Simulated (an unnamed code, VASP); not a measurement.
# Mo2SeS3 (2H-MoSSe under 2H-MoS2, AA') in two plane-wave programs, part 2 of 2

Wanted: the spread between two codes on one cell, functional and k mesh. Of the first pair: The structure shown is the start of the unnamed-code relaxation below; VASP solves that cell, so the two are compared at the walk's first step.

VASP 6.6.1 and the unnamed code.

So far: The starting structure; the unnamed code: relaxation, PBE with D3(BJ); VASP: single point, PBE with D3(BJ), start cell, pair 1.

## 3. VASP: single point, PBE with D3(BJ), start cell, pair 1 (continued)

Level of this step: PBE with D3(BJ), no spin polarisation; plane waves and PAW (Se, Mo_sv, S) (VASP).

Numbers of over 12 decimals in the logs are rounded to 6 here.

Parts of OUTCAR (step 3):

```text
ion  position               nearest neighbor table
   1  0.333  0.667  0.404-   2 2.59   2 2.59   2 2.59
   2  0.000  0.000  0.440-   4 2.44   4 2.44   4 2.44   1 2.59   1 2.59   1 2.59
   3  0.333  0.667  0.563-   6 2.47   5 2.47   6 2.47   5 2.47   6 2.47   5 2.47
   4  0.333  0.667  0.472-   2 2.44   2 2.44   2 2.44
   5  0.000  0.000  0.531-   3 2.47   3 2.47   3 2.47
   6  0.000  0.000  0.596-   3 2.47   3 2.47   3 2.47

  LATTYP: Found a hexagonal cell.
 ALAT       =     3.2150000000
 C/A-ratio  =    15.6627275272

 Subroutine GETGRP returns: Found  6 space group operations
 (whereof  6 operations were pure point group operations)

The static configuration has the point symmetry C_3v.

 Found     19 irreducible k-points:

   k-points           NKPTS =     19   k-points in BZ     NKDIM =     19   number of bands    NBANDS=     32

   dimension x,y,z NGX =    24 NGY =   24 NGZ =  336
   dimension x,y,z NGXF=    48 NGYF=   48 NGZF=  672

   ENCUT  =  400.0 eV  29.40 Ry    5.42 a.u.   5.24  5.24 82.12*2*pi/ulx,y,z

   NELECT =      52.0000    total number of electrons

 k-points in reciprocal lattice and weights: Automatic mesh
   0.00000000  0.00000000  0.00000000       0.007
   0.08333333 -0.00000000  0.00000000       0.042
   0.16666667  0.00000000  0.00000000       0.042
   0.25000000 -0.00000000  0.00000000       0.042
   0.33333333 -0.00000000  0.00000000       0.042
   0.41666667  0.00000000  0.00000000       0.042
   0.50000000 -0.00000000  0.00000000       0.021
   0.08333333  0.08333333  0.00000000       0.042
   0.16666667  0.08333333  0.00000000       0.083
[...]
0.33333333  0.25000000  0.00000000       0.083
   0.33333333  0.33333333  0.00000000       0.014

 dipolmoment           0.000000      0.000000      0.038972 electrons x Angstroem

 average (electrostatic) potential at core
       1 -60.6734       2 -84.1692       3 -84.2473       4 -93.8307       5 -93.7962
       6 -93.7786

 E-fermi :  -1.7255

 k-point     1 :       0.0000    0.0000    0.0000
  band No.  band energies     occupation
    ...
     22      -3.7732      2.00000
     23      -3.3880      2.00000
     24      -3.3880      2.00000
     25      -2.9606      2.00000
     26      -2.2023      1.99986
     27       0.0959      0.00000
     28       0.0959      0.00000
     29       0.1745      0.00000
     30       0.1745      0.00000
     31       0.2805      0.00000
    ...

 k-point     2 :       0.0833   -0.0000    0.0000
  band No.  band energies     occupation
    ...
     22      -3.6303      2.00000
     23      -3.5127      2.00000
     24      -3.4805      2.00000
     25      -2.9464      2.00000
     26      -2.3273      1.99999
     27      -0.0459      0.00000
     28      -0.0194      0.00000
     29       0.0219      0.00000
     30       0.0735      0.00000
     31       0.1511      0.00000
    ...

 k-point     3 :       0.1667    0.0000    0.0000
  band No.  band energies     occupation
    ...
     22      -3.7777      2.00000
     23      -3.7002      2.00000
     24      -3.6310      2.00000
     25      -3.0269      2.00000
     26      -2.7421      2.00000
     27      -0.6741      0.00000
     28      -0.4112      0.00000
     29      -0.1601      0.00000
     30      -0.1154      0.00000
     31       0.0085      0.00000
    ...

 Edisp (eV)   -2.19385

  Total      -4.68857    -4.68857    -9.03735     0.00000    -0.00000    -0.00000
  in kB     -16.66516   -16.66517   -32.12260     0.00000    -0.00000    -0.00000
  external pressure =      -21.82 kB  Pullay stress =        0.00 kB

  energy-cutoff  :      400.00
  volume of cell :      450.76
      direct lattice vectors                 reciprocal lattice vectors
     3.215000000  0.000000000  0.000000000     0.311041991  0.179580156  0.000000000
    -1.607500000  2.784272000  0.000000000     0.000000000  0.359160312  0.000000000
     0.000000000  0.000000000 50.355669000     0.000000000  0.000000000  0.019858737

 POSITION                                       TOTAL-FORCE (eV/Angst)
 -----------------------------------------------------------------------------------
      0.00000      1.85618     20.35000        -0.000000     -0.000000      1.367673
      0.00000      0.00000     22.15843        -0.000000      0.000000     -0.399152
      0.00000      1.85618     28.37437         0.000000     -0.000000     -0.021282
      0.00000      1.85618     23.74307         0.000000      0.000000     -0.924898
      0.00000      0.00000     26.74307        -0.000000      0.000000      1.394652
      0.00000      0.00000     30.00567        -0.000000      0.000000     -1.416993
 -----------------------------------------------------------------------------------
    total drift:                               -0.000001      0.000888      0.000532

  FREE ENERGIE OF THE ION-ELECTRON SYSTEM (eV)
  ---------------------------------------------------
  free  energy   TOTEN  =       -44.6909933780 eV

  energy  without entropy=      -44.6909915463  energy(sigma->0) =      -44.69099246

 vacuum level on the upper side and lower side of the slab         3.376         2.588

 total charge
# of ion       s       p       d       tot
------------------------------------------
    1        1.482   2.295   0.055   3.832
    2        2.269   6.185   3.875  12.329
    3        2.270   6.189   3.828  12.287
    4        1.364   2.313   0.000   3.678
    5        1.366   2.299   0.000   3.665
    6        1.365   2.300   0.000   3.665
--------------------------------------------------
tot         10.116  21.581   7.758  39.456

[... 3 further parts left out ...]
```

This run has no spin polarisation, so a moment on Mo, if there is one, isn't seen. The gap is read on the k-mesh alone, so it is an upper bound where the band edges lie off the mesh.

## 4. Comparison

Known differences besides the potentials themselves: the unnamed code cuts the interaction across the vacuum, VASP repeats the sheet with a dipole correction (LDIPOL); the data sets hold 62 valence electrons in the unnamed code (on its default PAW (the set named soft_2) files) and 52 in VASP; the cutoff is 420 eV in the unnamed code and 400 eV in VASP. Total energies have different zeros and are not compared.

Forces (eV/Å; atoms numbered as in POSCAR):

| atom | unnamed code x, y, z | VASP x, y, z |
| --- | --- | --- |
| Se1 | 0.000, 0.000, 1.397 | 0.000, 0.000, 1.368 |
| Mo2 | 0.000, 0.000, -0.431 | 0.000, 0.000, -0.399 |
| Mo3 | 0.000, 0.000, -0.022 | 0.000, 0.000, -0.021 |
| S4 | 0.000, 0.000, -0.921 | 0.000, 0.000, -0.925 |
| S5 | 0.000, 0.000, 1.390 | 0.000, 0.000, 1.395 |
| S6 | 0.000, 0.000, -1.414 | 0.000, 0.000, -1.417 |

The forces differ by 10 meV/Å r.m.s., which is 1.7 % of the r.m.s. force of 0.616 eV/Å (both taken over all components). Where the cell holds vacuum, a pressure given here is an average over it and none of the material.

## 5. The unnamed code: relaxation, PBE with D3(BJ)

This run makes the geometry at which the two programs are then compared.

The structure compared here is the end of the unnamed-code relaxation.

This is the run of step 2 again, met here at its other cell.

## 6. VASP: single point, PBE with D3(BJ), relaxed cell, pair 2

The same cell, functional, mesh and smearing now go to VASP, with its own data sets.

Input file INCAR:

```
SYSTEM = Mo2SeS3
PREC = Accurate
ENCUT = 400
EDIFF = 1E-06
NELM = 120
ISMEAR = -1
SIGMA = 0.05
LREAL = .FALSE.
ALGO = Normal
GGA = PE
IVDW = 12
NBANDS = 32
LASPH = .TRUE.
LORBIT = 11
LWAVE = .FALSE.
LCHARG = .FALSE.
ISIF = 2
LDIPOL = .TRUE.
IDIPOL = 3
DIPOL = 0.5 0.5 0.501
LVHAR = .TRUE.
GGA_COMPAT = .FALSE.
EFERMI = MIDGAP
NELMDL = -8
KPAR = 2
```

Input file POSCAR:

```
Mo2SeS3
1.0
    3.1827028764      0.0000000000      0.0000000000
   -1.5913514382      2.7563015437      0.0000000000
    0.0000000000      0.0000000000     50.3556691141
Se Mo S
1 2 3
Direct
    0.3333333333      0.6666666667      0.4076635503
    0.0000000000      0.0000000000      0.4418442150
    0.3333333333      0.6666666667      0.5613630956
    0.3333333333      0.6666666667      0.4724820845
    0.0000000000      0.0000000000      0.5304719321
    0.0000000000      0.0000000000      0.5922836750
```

Input file KPOINTS:

```
Automatic mesh
0
Gamma
12 12 1
0 0 0
```

The projector-augmented-wave data sets are Se, Mo_sv and S (PBE family, release 64).

On the command line:

```
> mpirun -np 2 vasp_std
```

Output:

```text
[banner, memory and clock lines left out]
running    2 mpi-ranks, on    1 nodes
[...]
LDA part: xc-table for (Slater+PW92), standard interpolation
 [... a notice as in an earlier step ...]

 POSCAR, INCAR and KPOINTS ok, starting setup
[...]
entering main loop
       N       E                     dE             d eps       ncg     rms          rms(c)
DAV:   1     0.391972824234E+03    0.39197E+03   -0.22931E+04  1608   0.102E+03
DAV:   2    -0.874263229708E+01   -0.40072E+03   -0.39337E+03  1712   0.268E+02
DAV:   3    -0.445152344111E+02   -0.35773E+02   -0.35508E+02  1520   0.767E+01
DAV:   4    -0.453185482802E+02   -0.80331E+00   -0.79815E+00  1512   0.124E+01
[...]
DAV:  27    -0.426336626858E+02   -0.33555E-05   -0.59094E-08   760   0.628E-04    0.293E-04
DAV:  28    -0.426336643399E+02   -0.16541E-05   -0.36925E-08   744   0.417E-04    0.134E-04
DAV:  29    -0.426336649593E+02   -0.61933E-06   -0.11423E-08   672   0.266E-04
   1 F= -.44933012E+02 E0= -.44933011E+02  d E =-.206832E-05
```

Parts of OUTCAR (step 6):

```text
 Edisp (eV)   -2.29935

  Total      -0.19795    -0.19795    -0.19065    -0.00000     0.00000     0.00000
  in kB      -0.71794    -0.71794    -0.69149    -0.00000     0.00000     0.00000
  external pressure =       -0.71 kB  Pullay stress =        0.00 kB

 POSITION                                       TOTAL-FORCE (eV/Angst)
 -----------------------------------------------------------------------------------
     -0.00000      1.83753     20.52817        -0.000000     -0.000000     -0.040180
      0.00000      0.00000     22.24936         0.000000      0.000000      0.044067
     -0.00000      1.83753     28.26781         0.000000     -0.000000      0.000185
     -0.00000      1.83753     23.79215        -0.000000      0.000000     -0.006665
      0.00000      0.00000     26.71227        -0.000000      0.000000      0.007699
      0.00000      0.00000     29.82484        -0.000000      0.000000     -0.005105
 -----------------------------------------------------------------------------------
    total drift:                                0.000000     -0.000000     -0.000126

  FREE ENERGIE OF THE ION-ELECTRON SYSTEM (eV)
  ---------------------------------------------------
  free  energy   TOTEN  =       -44.9330116789 eV

  energy  without entropy=      -44.9330096106  energy(sigma->0) =      -44.93301064

[... 1 part as in an earlier step ...]

[... 2 further parts left out ...]
[key lines of the parts left out:]
E-fermi :  -1.4804
```

## 7. Side by side

What differs besides the data sets and the points named for the pairs above, as far as they apply: the data sets hold 62 valence electrons in the unnamed code (on its default PAW (the set named soft_2) files) and 52 in VASP. Total energies have different zeros and are not compared.

Both answers:

| quantity | unnamed code | VASP | difference |
| --- | --- | --- | --- |
| gap on the k mesh (eV) | 0.997 | 1.012 | -0.015 |

The largest component of a force difference here is 45 meV/Å. A gap on the mesh is an upper bound, since the band edges may lie between its points. Where the cell holds vacuum, a pressure given here is an average over it and none of the material.

## 8. Outcome

| Property | Result |
| --- | --- |
| r.m.s. force difference (single point, PBE with D3(BJ), start cell, pair 1) | 1.7 % of the r.m.s. force |
| r.m.s. force difference (single point, PBE with D3(BJ), relaxed cell, pair 2) | 15 meV/Å |

What this shows: The r.m.s. force difference is 15 meV/Å (single point, PBE with D3(BJ), relaxed cell, pair 2), beyond the 12 meV/Å picked in this series as the mark of a large difference. The data sets hold unlike numbers of valence electrons (62 in the unnamed code and 52 in VASP), so part of the differences may come from the potentials. What causes the difference of the single point, PBE with D3(BJ), relaxed cell, pair 2 pair stays open here. Such differences can come from data sets, numerical settings and the points named under the comparisons, not from the functional's error against experiment.

[Lines on the potential files, build, host, timing and source positions are cut from VASP's logs without a mark.]

[Logs are printed without paths, hosts, clocks, repeated set-up lines and the standing remarks that a program may print on its own settings, such as how far it seeks lower states.]

[Hosts, paths, dates, database ids (printed as entryN), source tags and the programs' standing remarks are cut or masked in the printed files.]

[VASP runs that did not converge can be left out without a line of their own.]
